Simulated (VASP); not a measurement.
OSZICAR of a VASP run on PbI2 (1T layered):

**OSZICAR**
```
       N       E                     dE             d eps       ncg     rms          rms(c)
DAV:   1     0.234692031390E+03    0.23469E+03   -0.11721E+04   612   0.133E+03
DAV:   2     0.116994138175E+02   -0.22299E+03   -0.21869E+03   796   0.313E+02
DAV:   3    -0.814306163894E+01   -0.19842E+02   -0.19760E+02   752   0.103E+02
DAV:   4    -0.883712049540E+01   -0.69406E+00   -0.69335E+00   890   0.262E+01
DAV:   5    -0.884326355340E+01   -0.61431E-02   -0.61426E-02   750   0.208E+00    0.351E+00
DAV:   6    -0.865138020500E+01    0.19188E+00   -0.47956E-01   748   0.482E+00    0.222E+00
DAV:   7    -0.864577268504E+01    0.56075E-02   -0.19807E-01   772   0.228E+00    0.976E-01
DAV:   8    -0.864744650364E+01   -0.16738E-02   -0.24484E-02   658   0.145E+00    0.273E-01
DAV:   9    -0.864776695012E+01   -0.32045E-03   -0.25702E-03   654   0.421E-01    0.119E-01
DAV:  10    -0.864797405805E+01   -0.20711E-03   -0.43515E-04   646   0.177E-01    0.297E-02
DAV:  11    -0.864799497470E+01   -0.20917E-04   -0.47968E-05   756   0.439E-02    0.147E-02
DAV:  12    -0.864800082690E+01   -0.58522E-05   -0.16131E-05   650   0.258E-02    0.378E-03
DAV:  13    -0.864800113134E+01   -0.30444E-06   -0.13227E-06   790   0.767E-03    0.335E-03
DAV:  14    -0.864800146063E+01   -0.32929E-06   -0.52865E-07   534   0.460E-03    0.296E-04
DAV:  15    -0.864800151000E+01   -0.49370E-07   -0.45359E-08   438   0.152E-03
   1 F= -.86480015E+01 E0= -.86480015E+01  d E =0.000000E+00
```

Task: Which electronic solver shows in the log?

Result: It is blocked Davidson (ALGO = Normal, or the opening steps of other solvers). The INCAR had ALGO = Normal.

Task: Can the final energy be trusted as converged?

Result: The run converged. It stopped with EDIFF = 1E-7, NELM = 100 (AM05 GGA, plane waves, VASP's PBE PAW potentials (set 64)). Without a dispersion term in the relaxation, distances and binding between the weakly bound layers, chains or molecules are unreliable, and so is what depends on them.

The compound is PbI2 in the 1T layered structure. It was relaxed first, which changed the volume by +19 %.
